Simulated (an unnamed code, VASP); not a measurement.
# Cross-check of AlGa3N4 between VASP and the unnamed code, part 3 of 3

Aim: how closely do two programs agree when they are given the same cell, functional and k mesh? The cell is generated by rule, not measured, and may not be a known phase. The cell is taken from a series of runs on this material, whose earlier steps may have relaxed, scaled, displaced or heated it; both programs get it as it stands.

VASP 6.6.1 and the unnamed code.

So far: The structure; VASP: zone-centre phonons, LDA.

The structure was built from a prototype and need not be the compound's stable phase.

## 3. The unnamed code: zone-centre phonons, LDA

Level of this step: the unnamed code beside VASP: Kohn-Sham DFT, plane waves, LDA (unnamed code).

The unnamed code runs on its PAW soft_1 files.

The same cell, functional (in two slightly different forms) and mesh now go to the unnamed code, which takes its cutoff from its data sets.

input.yaml reads:

```yaml
crystal:
  lattice:
    - [4.4267050635, 0.0, 0.0]
    - [0.0, 4.4267050635, 0.0]
    - [0.0, 0.0, 4.4267050635]
  atoms:
    - { symbol: "N", position: [0.2451807005, 0.2451807005, 0.2451807005] }
    - { symbol: "N", position: [0.7548192995, 0.7548192995, 0.2451807005] }
    - { symbol: "N", position: [0.7548192995, 0.2451807005, 0.7548192995] }
    - { symbol: "N", position: [0.2451807005, 0.7548192995, 0.7548192995] }
    - { symbol: Al, position: [0.0, 0.0, 0.0] }
    - { symbol: Ga, position: [0.5, 0.5, 0.0] }
    - { symbol: Ga, position: [0.5, 0.0, 0.5] }
    - { symbol: Ga, position: [0.0, 0.5, 0.5] }
kpoints:
  mp_grid: { grid: [6, 6, 6] }
hamiltonian:
  xc: lda
  pseudopotentials: { kind: paw, paw: { folder: soft_1 }, xc_functional: pbe }
scf:
  occupations: { method: fixed }
output:
  eigenvalues: true
phonons:
  method: dfpt
  dielectric: true
  rigid_motions: translations
```

On the command line:

```sh
$ dft run input.yaml --threads 4 --pin off --max-ram 16384MiB --backend cpu --events-out ev --progress --plain --runs-dir out
```

Numbers of over 12 decimals in the logs are rounded to 6 here.

Output:

```text
Engine: dft, aarch64-unknown-linux-gnu
Pseudopotentials: kind: paw
Pseudopotential: N, paw, valence charge 5, recommended cutoff 420 eV (normal), soft_1/N.paw
Pseudopotential: Al, paw, valence charge 3, recommended cutoff 420 eV (normal), soft_1/Al.paw
Pseudopotential: Ga, paw, valence charge 13, recommended cutoff 420 eV (normal), soft_1/Ga.paw
Functional definition: SPW92
  exchange = slater_x
  correlation = pw_c
Crystal: 8 atoms, lattice volume = 86.744 Å³
Basis set: ecut = 420 eV, 1743 PW (Γ), exchange–correlation on 60×60×60 points (8 copies of the dense FFT grid, shifted against one another)
Bands: 39, of which v1, the nominal top of the filled ones, is band 31 counted from 1 (30 counted from 0)
Symmetry: 24 space group operations
k-points: 112 of 216 (irreducible under 1 space group operation, time reversal used)
Non-local potential: N, projectors of the file, l = 0: 2, l = 1: 2, l = 2: 1
Non-local potential: Al, projectors of the file, l = 0: 2, l = 1: 2, l = 2: 1
Non-local potential: Ga, projectors of the file, l = 0: 2, l = 1: 2, l = 2: 3, l = 3: 1
PAW form: soft (Blöchl's): semilocal exchange-correlation on the pseudo side does not see the compensation charge
PAW frozen core: N, regenerated for the run's functional, and the local potential with it (the file was generated under x = pbe(κ = 0.804, μ = 0.219515), c = pbe(β = 0.066725))
PAW frozen core: Al, regenerated for the run's functional, and the local potential with it (the file was generated under x = pbe(κ = 0.804, μ = 0.219515), c = pbe(β = 0.066725))
PAW frozen core: Ga, regenerated for the run's functional, and the local potential with it (the file was generated under x = pbe(κ = 0.804, μ = 0.219515), c = pbe(β = 0.066725))
PAW one-centre angular grid: N, 110 points (default); XC on 64 Gauss nodes
PAW one-centre angular grid: Al, 110 points (default); XC on 64 Gauss nodes
PAW one-centre angular grid: Ga, 590 points (default); XC on 64 Gauss nodes
Initial density: superposition of atomic densities (chi_scale 0.1, normalization cell, long waves kept (reshape's long-wave potential 0.04 eV rms))
Initial wavefunctions: pseudopotential atomic-orbital guess
Functional: x = slater, c = lda
SCF iter   1: F=—  HF=-13139.389090 eV  |F-HF|=—  |Δ(HF+E_count)|=         —  Δρ=1.15e-1  dr2=1.07e1  ethr=3.10e-3  ⟨swp⟩=4.4  Hψ=14046  notcnv=0  defer=565
preconditioner: auto → Resta (q_TF=auto, 2.580 Å⁻¹)  ε∞=4.4  [insulator: Δε(μ)=3.529 eV  Ē_g=16.924 eV  n_scr=26 (ndim 8)  ℏωp=31.4 eV  f_vac=0.000  ε∞_Penn≈4.4]
SCF iter   2: F=—  HF=-13136.445700 eV  |F-HF|=—  |Δ(HF+E_count)|=    2.94e0  Δρ=4.63e-2  dr2=1.05e0  ethr=3.10e-3  ⟨swp⟩=2.7  Hψ=9414  notcnv=0  defer=580
SCF iter   3: F=—  HF=-13136.142379 eV  |F-HF|=—  |Δ(HF+E_count)|=   3.03e-1  Δρ=1.86e-2  dr2=2.17e-1  ethr=1.70e-3  ⟨swp⟩=2.0  Hψ=4252  notcnv=0  defer=638
SCF iter   4: F=—  HF=-13136.068006 eV  |F-HF|=—  |Δ(HF+E_count)|=   7.44e-2  Δρ=2.45e-3  dr2=5.35e-3  ethr=3.50e-4  ⟨swp⟩=2.9  Hψ=7412  notcnv=0  defer=652
SCF iter   5: F=—  HF=-13136.066765 eV  |F-HF|=—  |Δ(HF+E_count)|=   1.24e-3  Δρ=2.39e-3  dr2=2.16e-3  ethr=8.63e-6  ⟨swp⟩=2.1  Hψ=7725  notcnv=0  defer=652
SCF iter   6: F=—  HF=-13136.066653 eV  |F-HF|=—  |Δ(HF+E_count)|=   1.13e-4  Δρ=8.21e-4  dr2=2.89e-4  ethr=3.48e-6  ⟨swp⟩=2.0  Hψ=6879  notcnv=0  defer=652
SCF iter   7: F=—  HF=-13136.066608 eV  |F-HF|=—  |Δ(HF+E_count)|=   4.47e-5  Δρ=1.57e-4  dr2=1.40e-5  ethr=4.65e-7  ⟨swp⟩=2.0  Hψ=6052  notcnv=0  defer=373
SCF iter   8: F=—  HF=-13136.066601 eV  |F-HF|=—  |Δ(HF+E_count)|=   7.04e-6  Δρ=1.91e-5  dr2=2.15e-7  ethr=2.25e-8  ⟨swp⟩=2.1  Hψ=6761  notcnv=0  defer=373
SCF iter   9: F=—  HF=-13136.066599 eV  |F-HF|=—  |Δ(HF+E_count)|=   1.38e-6  Δρ=2.26e-6  dr2=2.41e-9  ethr=3.46e-10  ⟨swp⟩=2.0  Hψ=7622  notcnv=0  defer=370
SCF iter  10: F=—  HF=-13136.066599 eV  |F-HF|=—  |Δ(HF+E_count)|=  5.38e-10  Δρ=4.29e-7  dr2=1.36e-10  ethr=3.89e-12  ⟨swp⟩=2.7  Hψ=7810  notcnv=0  defer=370
SCF iter  11: F=-13136.066599 eV  HF=-13136.066599 eV  |F-HF|=2.73e-11  |Δ(HF+E_count)|=  1.27e-11  Δρ=2.29e-7  dr2=3.83e-11  ethr=1.00e-12  ⟨swp⟩=12.9  Hψ=23843  notcnv=0
SCF 1 converged in 11 iterations: F = -13136.066599 eV  dr2 = 3.83e-11
  greatest PAW one-centre occupation: 0.996 electrons in one spin orbital (limit 2), on the Ga atom at site 5 (counted from 0), in its partial waves of l = 2
DFPT response loops at Γ: preconditioner auto → none (the input reference at scf.mixing.eps_inf says where Resta's filter doesn't serve); β = 0.50; Broyden in place of MSR1
── the response to a field inside a basis, on 6×6×6 k-points: an SCF that follows is theirs, and a resumed run solves both again ──
Bands: 32, of which v1, the nominal top of the filled ones, is band 31 counted from 1 (30 counted from 0)
k-points: 10 of 216 (time reversal used)
Initial density: handed on by an earlier stage of this run
Initial wavefunctions: pseudopotential atomic-orbital guess (no wavefunctions were taken with the density)
Eigensolver: Dense (10 Hₖ)
SCF iter   1: F=—  HF=-13136.007406 eV  |F-HF|=—  |Δ(HF+E_count)|=         —  Δρ=3.84e-4  dr2=3.89e-5  ethr=1.00e-1
preconditioner: auto → Resta (q_TF=auto, 2.580 Å⁻¹)  ε∞=5.8  [insulator: Δε(μ)=3.158 eV  Ē_g=14.402 eV  n_scr=26 (ndim 8)  ℏωp=31.4 eV  f_vac=0.000  ε∞_Penn≈5.8]
SCF iter   2: F=—  HF=-13136.007408 eV  |F-HF|=—  |Δ(HF+E_count)|=   2.21e-6  Δρ=2.04e-4  dr2=1.20e-5  ethr=6.27e-8
SCF iter   3: F=—  HF=-13136.007407 eV  |F-HF|=—  |Δ(HF+E_count)|=   1.35e-6  Δρ=3.19e-5  dr2=5.22e-7  ethr=1.94e-8
SCF iter   4: F=-13136.007407 eV  HF=-13136.007407 eV  |F-HF|=4.01e-8  |Δ(HF+E_count)|=   1.08e-7  Δρ=6.88e-6  dr2=1.89e-8  ethr=8.42e-10
SCF 1 converged in 4 iterations: F = -13136.007407 eV  dr2 = 1.89e-8
  greatest PAW one-centre occupation: 0.996 electrons in one spin orbital (limit 2), on the Ga atom at site 6 (counted from 0), in its partial waves of l = 2
DFPT response loops at Γ: mixed as the last ones told, above
WARN: field response: ε∞ stands inside a basis, on 6×6×6 points; the force constants stand on the 6×6×6 k-mesh, whose period is 12.47 times the interband length at k = (0.0000, 0.0000, 0.0000), direct gap 2.561 eV, under 14: take them and everything formed from them as unconverged, and compare with a denser kpoints.mp_grid
SCF converged after 11 iterations
Free energy (F): -13136.066599 eV
Harris-Foulkes:  -13136.066599 eV  (|F-HF|=2.73e-11)
Internal energy: -13136.066599 eV  (E = F + TS)
E sigma→0 (E₀):  -13136.066599 eV
Fermi energy:    9.067471 eV
--- Per-component energies (eV) ---
  E_band       = -13.971053
  E_kinetic    = 882.138219
  E_local      = -4838.797069  (includes V_loc(G=0)·N_el)
  E_nonlocal   = -108.432927
  E_hartree    = 2948.933448
  E_xc         = -463.633200
  E_vxc        = -501.115612  (∫ρ·V_xc dr)
  E_paw        = -6682.850627  (= ΣΔE_a)
  E_vpaw       = -1345.633532  (= ΣTr[D̂ρ^β])
  E_aug_tail   = 0.002786  (compensation charges beyond the density's cutoff)
  E_ewald      = -4878.988565
  E_core_change = 5.561337  (= ΣΔE_core)
  E_smearing   = -0.000000  (= −TS)
  E_closure    = 0.000000  (closes the sum)
  Σ components = -13136.066599   (vs F -13136.066599, Δ=0.00e0)
--- Band table (eV; the first three rows and the last of 112) ---
  k-point 0: bands = [... 27 lower, 6.5193, 9.0675, 9.0675, 9.0675, 11.6286, 12.4532, 12.4532, 12.4532, ... 4 higher]
  k-point 1: bands = [... 27 lower, 6.6570, 8.3740, 8.8736, 8.8736, 12.3273, 12.7836, 13.0492, 13.0492, ... 4 higher]
  k-point 2: bands = [... 27 lower, 7.0613, 7.1749, 8.3583, 8.3583, 13.4158, 13.6378, 14.3934, 14.3934, ... 4 higher]
  k-point 111: bands = [... 27 lower, 8.2808, 8.3593, 8.3593, 8.3593, 14.1758, 14.1758, 14.1758, 15.4488, ... 4 higher]
--- Phonons (Γ-DFPT): 4 representative perturbations + reference, on 112 of 216 k-points (Σ response iterations 13) ---
  k mesh reduced under 1 symmetry operation, with k and −k counted as one. Each operation leaves every solved perturbation unchanged. A smaller set is not considered because the run solves the response to a homogeneous field
  ASR residual: 2.060e-4 → 0.000e0 eV/Å²; symmetrization residual: 4.412e-6 eV/Å²
  ASR residual per site (eV/Å²): 2.06e-4 2.06e-4 2.06e-4 2.06e-4 4.27e-6 4.91e-5 4.91e-5 4.91e-5
  Γ frequencies (cm⁻¹): 0.00 0.00 0.00 194.16 194.16 194.16 238.36 238.36 238.36 417.92 417.92 417.92 574.97 574.97 574.97 611.20 611.20 611.20 667.71 667.71 667.71 690.45 690.45 708.87
  ε∞ (high-frequency dielectric tensor):
        5.378047     0.000000    -0.000000
        0.000000     5.378047    -0.000000
       -0.000000    -0.000000     5.378047
  ε⁰ (static dielectric tensor: ions relaxed, cell fixed):
        9.544146    -0.000000     0.000000
       -0.000000     9.544146    -0.000000
        0.000000    -0.000000     9.544146
  ε⁰ − ε∞ (ionic part):
        4.166099    -0.000000     0.000000
       -0.000000     4.166099    -0.000000
        0.000000    -0.000000     4.166099
  softest optical mode at Γ: 194.16 cm⁻¹; the repairs (sum rule, projections) moved no ω² at Γ by more than (2.47 cm⁻¹)²
  Born effective charges Z* (e; rows j = field, columns β = displacement):
    site 0:
        -2.59446    0.05509    0.05509
         0.05509   -2.59446    0.05509
         0.05509    0.05509   -2.59446
    site 1:
        -2.59446    0.05509   -0.05509
         0.05509   -2.59446   -0.05509
        -0.05509   -0.05509   -2.59446
    site 2:
        -2.59446   -0.05509    0.05509
        -0.05509   -2.59446   -0.05509
         0.05509   -0.05509   -2.59446
    site 3:
        -2.59446   -0.05509   -0.05509
        -0.05509   -2.59446    0.05509
        -0.05509    0.05509   -2.59446
    site 4:
         2.56681    0.00000    0.00000
        -0.00000    2.56681   -0.00000
         0.00000   -0.00000    2.56681
    site 5:
[...]
site 6:
[...]
site 7:
[...]
Z* charge neutrality: 1.437e-3 e pre-enforcement
  solved inside a basis spanned on kpoints, on 6×6×6 k-points, its susceptibility summed on 10×10×10: ε∞ is read to err by 1.7e-2, Z* by 1.4e-2 e (field_mesh: kpoints solves on kpoints); Z* is corrected for what the basis lacks
  optical modes at Γ without the LO–TO term, one row a degenerate level:
      ω (cm⁻¹)  modes    IR ((D/Å)²/amu)
[...]
optical modes at Γ + LO–TO along q̂ = [1.0000, 0.0000, 0.0000]:
      ω (cm⁻¹)  modes    IR ((D/Å)²/amu)
[...]
optical modes at Γ + LO–TO along q̂ = [0.0000, 1.0000, 0.0000]:
      ω (cm⁻¹)  modes    IR ((D/Å)²/amu)
[...]
optical modes at Γ + LO–TO along q̂ = [0.0000, 0.0000, 1.0000]:
      ω (cm⁻¹)  modes    IR ((D/Å)²/amu)
[...]
421.93      1             0.2922
        574.97      2            86.9027
        611.20      3             0.0000
        641.28      1             2.9538
        667.71      2            22.7001
        690.45      2             0.0000
        708.87      1             0.0000
        788.04      1            53.4764
```

It took 1.7 min on 4 threads of Arm Neoverse V1, shared host; peak memory 1.8 GiB.

## 4. Comparison

Known differences besides the potentials themselves: the two LDA forms differ slightly; fixed occupations in the unnamed code, narrow Gaussian smearing in VASP; VASP's response is taken on the typed mesh, the unnamed code refines its own for the field response alone; the cutoff is 420 eV in the unnamed code and 600 eV in VASP; VASP's log shows a relativistic correction to its local exchange, the unnamed code's none. Total energies have different zeros and are not compared.

Compared:

```csv
quantity,unnamed code,VASP,difference
ε∞ xx,5.38,5.34,+0.63 %
ε∞ yy,5.38,5.34,+0.63 %
ε∞ zz,5.38,5.34,+0.63 %
Born charge of N1 (mean of the diagonal) (e),-2.59,-2.58,-0.01
Born charge of Al5 (mean of the diagonal) (e),2.57,2.54,+0.02
Born charge of Ga6 (mean of the diagonal) (e),2.60,2.60,+0.01
optical mode 1 to 3 (cm⁻¹),194.2,193.1,+0.57 %
optical mode 4 to 6 (cm⁻¹),238.4,238.1,+0.12 %
optical mode 7 to 9 (cm⁻¹),417.9,420.7,-0.65 %
optical mode 10 to 12 (cm⁻¹),575.0,579.9,-0.85 %
optical mode 13 to 15 (cm⁻¹),611.2,616.8,-0.91 %
optical mode 16 to 18 (cm⁻¹),667.7,673.5,-0.86 %
optical mode 19 to 20 (cm⁻¹),690.5,694.4,-0.57 %
optical mode 21 (cm⁻¹),708.9,711.8,-0.41 %
```

Modes are paired by rising frequency, not by their patterns, so a pair may set unlike modes beside each other; they are those without the splitting of longitudinal modes.

## 5. Outcome

```json
{"r.m.s. difference of the optical zone-centre modes, each program's sorted by frequency (zone-centre phonons, LDA)": "4.0 cm⁻¹", "difference in optical mode 13 to 15 (zone-centre phonons, LDA)": "-0.9 %"}
```

The r.m.s. difference of the optical zone-centre modes, each program's sorted by frequency is 4.0 cm⁻¹ (zone-centre phonons, LDA). Among the rows given in per cent, the largest difference of the zone-centre phonons, LDA pair is in optical mode 13 to 15, -0.9 %. How closely two codes agree says nothing of how well the functional describes the real material.

[Lines on the potential files, build, host, timing and source positions are cut from VASP's logs without a mark.]

[Logs are printed without paths, hosts, clocks, repeated set-up lines and the standing remarks that a program may print on its own settings, such as how far it seeks lower states.]

[Hosts, paths, dates, database ids (printed as entryN), source tags and the programs' standing remarks are cut or masked in the printed files.]

[VASP runs that did not converge can be left out without a line of their own.]
